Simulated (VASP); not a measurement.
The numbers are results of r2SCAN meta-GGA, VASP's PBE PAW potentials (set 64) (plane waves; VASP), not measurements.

Input for VASP

### KPOINTS
```
Automatic
0
Gamma
7 7 7
```

File POSCAR:
```
HfO2
1.0
  0.0000000000   2.5100670509   2.5100670509
  2.5100670509   0.0000000000   2.5100670509
  2.5100670509   2.5100670509   0.0000000000
Hf O
1 2
Cart
  0.0000000000   0.0000000000   0.0000000000
  3.7651005764   3.7651005764   3.7651005764
  1.2550335255   1.2550335255   1.2550335255
```

### INCAR
```
ALGO  =  Normal
EDIFF  =  1E-6
EDIFFG  =  -0.02
ENCUT  =  520
IBRION  =  2
ISIF  =  3
ISMEAR  =  0
LASPH  =  T
LCHARG  =  F
LMAXMIX  =  6
LMIXTAU  =  T
LREAL  =  F
LWAVE  =  F
METAGGA  =  R2SCAN
NELM  =  100
NSW  =  60
PREC  =  Accurate
SIGMA  =  0.05
SYSTEM  =  HfO2
```

POTCAR, in this order: Hf_pv O (PBE.64 set). Program: vasp_std.

Output

File OUTCAR:
```
 ion  position               nearest neighbor table
   1  0.000  0.000  0.000-   2 2.17   2 2.17   2 2.17   2 2.17   3 2.17   3 2.17   3 2.17   3 2.17
  LATTYP: Found a face centered cubic cell.
 ALAT       =     5.0201341018
 Subroutine PRICEL returns:
 Original cell was already a primitive cell.
 Subroutine GETGRP returns: Found 48 space group operations
The static configuration has the point symmetry O_h .
The dynamic configuration has the point symmetry O_h .
 Subroutine INISYM returns: Found 48 space group operations
 Subroutine IBZKPT returns following result:
 Found     20 irreducible k-points:

 Following reciprocal coordinates:
            Coordinates               Weight
  0.000000  0.000000  0.000000      1.000000
  0.142857  0.000000  0.000000      8.000000
  0.285714  0.000000  0.000000      8.000000
  0.428571  0.000000  0.000000      8.000000
  0.142857  0.142857  0.000000      6.000000
  0.285714  0.142857  0.000000     24.000000
  0.428571  0.142857  0.000000     24.000000
 -0.428571  0.142857  0.000000     24.000000
 -0.285714  0.142857  0.000000     24.000000
 -0.142857  0.142857  0.000000     12.000000
  0.285714  0.285714  0.000000      6.000000
  0.428571  0.285714  0.000000     24.000000
 -0.428571  0.285714  0.000000     24.000000
 -0.285714  0.285714  0.000000     12.000000
  0.428571  0.428571  0.000000      6.000000
 -0.428571  0.428571  0.000000     12.000000
  0.428571  0.285714  0.142857     24.000000
 -0.428571  0.285714  0.142857     48.000000
 -0.428571  0.428571  0.142857     24.000000
 -0.285714  0.428571  0.142857     24.000000
   k-points           NKPTS =     20   k-points in BZ     NKDIM =     20   number of bands    NBANDS=     15
   number of dos      NEDOS =    301   number of ions     NIONS =      3
   total plane-waves  NPLWV =  21952
   dimension x,y,z NGX =    28 NGY =   28 NGZ =   28
   dimension x,y,z NGXF=    56 NGYF=   56 NGZF=   56
...
```

**OSZICAR**
```
       N       E                     dE             d eps       ncg     rms          rms(c)
DAV:   1     0.661628197319E+02    0.66163E+02   -0.13410E+04   600   0.150E+03
DAV:   2    -0.766070524154E+02   -0.14277E+03   -0.14042E+03   768   0.341E+02
DAV:   3    -0.805619061368E+02   -0.39549E+01   -0.39521E+01   782   0.557E+01
DAV:   4    -0.805824927472E+02   -0.20587E-01   -0.20585E-01   768   0.438E+00
DAV:   5    -0.805826708363E+02   -0.17809E-03   -0.17809E-03   796   0.367E-01    0.551E+01
DAV:   6    -0.680570034506E+02    0.12526E+02   -0.16311E+01   677   0.324E+01    0.422E+01
DAV:   7    -0.696372163954E+02   -0.15802E+01   -0.26961E+00   691   0.146E+01    0.248E+01
DAV:   8    -0.663888197385E+02    0.32484E+01   -0.17968E+00   600   0.155E+01    0.353E+00
DAV:   9    -0.683563756979E+02   -0.19676E+01   -0.74907E-01   600   0.103E+01    0.560E+00
DAV:  10    -0.686443979466E+02   -0.28802E+00   -0.78322E-01   677   0.782E+00    0.255E+00
DAV:  11    -0.685465006858E+02    0.97897E-01   -0.44862E-02   691   0.194E+00    0.113E+00
DAV:  12    -0.685435210737E+02    0.29796E-02   -0.72400E-03   733   0.840E-01    0.755E-01
DAV:  13    -0.685500195441E+02   -0.64985E-02   -0.68599E-03   663   0.706E-01    0.367E-01
DAV:  14    -0.685494487601E+02    0.57078E-03   -0.78003E-04   698   0.257E-01    0.319E-01
DAV:  15    -0.685501303828E+02   -0.68162E-03   -0.12972E-03   719   0.275E-01    0.450E-02
DAV:  16    -0.685501441506E+02   -0.13768E-04   -0.51586E-05   691   0.709E-02    0.174E-02
DAV:  17    -0.685501506603E+02   -0.65097E-05   -0.10203E-05   670   0.323E-02    0.801E-03
DAV:  18    -0.685501536320E+02   -0.29717E-05   -0.88600E-07   524   0.133E-02    0.482E-03
DAV:  19    -0.685501532383E+02    0.39372E-06   -0.35262E-07   370   0.554E-03
   1 F= -.68550153E+02 E0= -.68550153E+02  d E =-.685502E+02
       N       E                     dE             d eps       ncg     rms          rms(c)
DAV:   1    -0.685944983287E+02   -0.44345E-01   -0.12580E+00   670   0.111E+01    0.375E+00
DAV:   2    -0.685525027071E+02    0.41996E-01   -0.18705E-01   621   0.339E+00    0.106E+00
DAV:   3    -0.685483157278E+02    0.41870E-02   -0.80267E-03   720   0.838E-01    0.744E-01
DAV:   4    -0.685469264756E+02    0.13893E-02   -0.39341E-03   733   0.598E-01    0.442E-01
DAV:   5    -0.685413852839E+02    0.55412E-02   -0.27081E-03   614   0.721E-01    0.179E-01
DAV:   6    -0.685470916096E+02   -0.57063E-02   -0.11271E-03   607   0.471E-01    0.134E-01
DAV:   7    -0.685471845156E+02   -0.92906E-04   -0.95434E-05   663   0.125E-01    0.277E-02
DAV:   8    -0.685471502429E+02    0.34273E-04   -0.98648E-06   698   0.377E-02    0.355E-02
DAV:   9    -0.685471884491E+02   -0.38206E-04   -0.70648E-06   614   0.340E-02    0.203E-02
DAV:  10    -0.685471954886E+02   -0.70395E-05   -0.18089E-06   619   0.146E-02    0.234E-02
DAV:  11    -0.685471952425E+02    0.24614E-06   -0.14492E-07   335   0.375E-03
   2 F= -.68547195E+02 E0= -.68547195E+02  d E =0.295800E-02
       N       E                     dE             d eps       ncg     rms          rms(c)
DAV:   1    -0.685701496797E+02   -0.22954E-01   -0.47046E-01   670   0.682E+00    0.227E+00
DAV:   2    -0.685541508135E+02    0.15999E-01   -0.68704E-02   628   0.206E+00    0.636E-01
DAV:   3    -0.685525284843E+02    0.16223E-02   -0.29087E-03   719   0.515E-01    0.450E-01
DAV:   4    -0.685519324660E+02    0.59602E-03   -0.14044E-03   733   0.360E-01    0.272E-01
DAV:   5    -0.685507729582E+02    0.11595E-02   -0.87482E-04   614   0.392E-01    0.122E-01
DAV:   6    -0.685519875222E+02   -0.12146E-02   -0.30355E-04   600   0.226E-01    0.657E-02
DAV:   7    -0.685520329718E+02   -0.45450E-04   -0.38150E-05   628   0.820E-02    0.174E-02
DAV:   8    -0.685520249916E+02    0.79802E-05   -0.40880E-06   726   0.241E-02    0.220E-02
DAV:   9    -0.685520344835E+02   -0.94919E-05   -0.34495E-06   574   0.224E-02    0.117E-02
DAV:  10    -0.685520357760E+02   -0.12924E-05   -0.69613E-07   496   0.898E-03    0.150E-02
DAV:  11    -0.685520357790E+02   -0.30439E-08   -0.58414E-08   321   0.237E-03
   3 F= -.68552036E+02 E0= -.68552036E+02  d E =-.188254E-02
```

**OUTCAR**
```
------------------------ aborting loop because EDIFF is reached ----------------------------------------
  FORCE on cell =-STRESS in cart. coord.  units (eV):
  Direction    XX          YY          ZZ          XY          YZ          ZX
  --------------------------------------------------------------------------------------
  Total       -0.0178872     -0.0178872     -0.0178872      0.0000000      0.0000000     -0.0000000
  in kB       -0.8985007     -0.8985007     -0.8985007      0.0000000      0.0000000     -0.0000000
  external PRESSURE =      -0.8985007 kB  Pullay stress =       0.0000000 kB
  volume of cell :       31.90
      direct lattice vectors                 reciprocal lattice vectors
     0.000000000  2.517106233  2.517106233    -0.198640802  0.198640802  0.198640802
     2.517106233  0.000000000  2.517106233     0.198640802 -0.198640802  0.198640802
     2.517106233  2.517106233  0.000000000     0.198640802  0.198640802 -0.198640802
 POSITION                                       TOTAL-FORCE (eV/Angst)
 -----------------------------------------------------------------------------------
      0.00000      0.00000      0.00000        -0.000000     -0.000000     -0.000000
      3.77566      3.77566      3.77566         0.000000      0.000000      0.000000
      1.25855      1.25855      1.25855         0.000000      0.000000     -0.000000
 -----------------------------------------------------------------------------------
    total drift:                                0.000000      0.000000      0.000000
  FREE ENERGIE OF THE ION-ELECTRON SYSTEM (eV)
  ---------------------------------------------------
  free  energy   TOTEN  =       -68.5520357790 eV

  energy  without entropy=      -68.5520357790  energy(sigma->0) =      -68.55203578

 reached required accuracy - stopping structural energy minimisation
```
(Selected blocks of OUTCAR.)

**CONTCAR**
```
HfO2
   1.00000000000000
     0.0000000000000000    2.5171062331717025    2.5171062331717025
     2.5171062331717025    0.0000000000000000    2.5171062331717025
     2.5171062331717025    2.5171062331717025    0.0000000000000000
  Hf              O
     1     2
Direct
     0.0000000000000000    0.0000000000000000    0.0000000000000000
     0.7500000000000000    0.7500000000000000    0.7500000000000000
     0.2500000000000000    0.2500000000000000    0.2500000000000000
```

### OUTCAR
```
 val. band max:        3.9960124804   @ k =  -0.4286   0.4286   0.0000

 cond. band min:       8.5511815078   @ k =   0.4286   0.4286   0.0000


 Fermi energy:         4.3113277138

 k-point     1 :       0.0000    0.0000    0.0000
  band No.  band energies     occupation
      1     -26.4625      2.00000
      2     -26.4625      2.00000
      3     -26.4625      2.00000
      4     -15.7704      2.00000
      5     -12.6623      2.00000
      6      -1.4830      2.00000
      7      -1.4830      2.00000
      8      -1.4830      2.00000
      9       3.4454      2.00000
     10       3.4454      2.00000
     11       3.4454      2.00000
     12       8.5525      0.00000
     13       8.5525      0.00000
     14      10.7323      0.00000
     15      15.3686      0.00000

 k-point     2 :       0.1429    0.0000    0.0000
  band No.  band energies     occupation
      1     -26.5611      2.00000
      2     -26.4728      2.00000
      3     -26.4728      2.00000
      4     -15.4886      2.00000
      5     -12.8845      2.00000
      6      -1.2804      2.00000
      7      -1.2804      2.00000
      8      -0.9276      2.00000
      9       2.8758      2.00000
     10       3.0903      2.00000
     11       3.0903      2.00000
     12       8.9106      0.00000
     13       8.9106      0.00000
     14      11.4663      0.00000
     15      14.4684      0.00000

 k-point     3 :       0.2857    0.0000    0.0000
  band No.  band energies     occupation
      1     -26.7709      2.00000
      2     -26.4957      2.00000
      3     -26.4957      2.00000
      4     -14.8881      2.00000
      5     -13.2697      2.00000
      6      -0.8111      2.00000
      7      -0.8111      2.00000
      8       0.2619      2.00000
      9       1.8301      2.00000
     10       2.5012      2.00000
     11       2.5012      2.00000
     12       9.3389      0.00000
     13       9.3389      0.00000
     14      11.7202      0.00000
     15      14.3638      0.00000
...
```

Unless said otherwise, spin-orbit coupling is left out, though it shifts the bands of the heavy elements here. The band edges printed are only the highest filled and lowest empty levels on the 7×7×7 mesh, which misses the zone-boundary point X. Both lie next to X, so the gap between them can read too wide, and their different k-points don't show that the gap is indirect. A band path through X would settle both.

The structure comes from a computed database's HfO2 entry (Fm-3m); how it stands against other phases isn't given here. This run relaxes it. Symmetry was kept, so distortions that lower it aren't found. The start is the result of an earlier pass.
